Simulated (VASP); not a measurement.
OSZICAR of a VASP run on BaGaSiH (space group P3m1):

### OSZICAR
```
       N       E                     dE             d eps       ncg     rms          rms(c)
DAV:   1     0.133323178011E+03    0.13332E+03   -0.11919E+04   864   0.163E+03
DAV:   2    -0.432461782363E+02   -0.17657E+03   -0.17138E+03  1006   0.341E+02
DAV:   3    -0.564602335217E+02   -0.13214E+02   -0.13067E+02  1024   0.954E+01
DAV:   4    -0.568986796953E+02   -0.43845E+00   -0.43707E+00  1316   0.160E+01
DAV:   5    -0.569058649146E+02   -0.71852E-02   -0.71813E-02  1150   0.184E+00    0.644E+00
DAV:   6    -0.531446218683E+02    0.37612E+01   -0.16409E+00  1414   0.158E+01    0.377E+00
DAV:   7    -0.510075648971E+02    0.21371E+01   -0.13521E+00   942   0.992E+00    0.126E+00
DAV:   8    -0.516637330018E+02   -0.65617E+00   -0.11529E+00   902   0.805E+00    0.759E-01
DAV:   9    -0.520846878034E+02   -0.42095E+00   -0.40681E-01   900   0.471E+00    0.498E-01
DAV:  10    -0.520977750460E+02   -0.13087E-01   -0.44664E-02   986   0.156E+00    0.316E-01
DAV:  11    -0.520908486606E+02    0.69264E-02   -0.19301E-02   924   0.105E+00    0.781E-02
DAV:  12    -0.521052648250E+02   -0.14416E-01   -0.11477E-02   894   0.837E-01    0.405E-02
DAV:  13    -0.521052886887E+02   -0.23864E-04   -0.43882E-04  1284   0.161E-01    0.215E-02
DAV:  14    -0.521052351537E+02    0.53535E-04   -0.28234E-04   924   0.148E-01    0.644E-03
DAV:  15    -0.521053542670E+02   -0.11911E-03   -0.12423E-04   936   0.106E-01    0.307E-03
DAV:  16    -0.521053450032E+02    0.92638E-05   -0.14747E-05   980   0.352E-02    0.269E-03
DAV:  17    -0.521053489190E+02   -0.39157E-05   -0.14309E-06   902   0.104E-02    0.939E-04
DAV:  18    -0.521053480491E+02    0.86991E-06   -0.12965E-06   732   0.102E-02
   1 F= -.52105348E+02 E0= -.52105348E+02  d E =-.521053E+02
```

Task: Which electronic solver shows in the log?

Result: It is blocked Davidson (ALGO = Normal, or the opening steps of other solvers). The INCAR had ALGO = Normal.

Task: Can the final energy be trusted as converged?

Result: The calculation finished and met its thresholds. It stopped with EDIFF = 1E-6, NELM = 100, NSW = 60 and EDIFFG = -0.02 after 1 ionic step (r2SCAN meta-GGA, plane waves, VASP's PBE PAW potentials (set 64)).

The structure comes from a computed database's BaGaSiH entry (P3m1); how it stands against other phases isn't given here. It was relaxed first. The start is the result of an earlier pass.
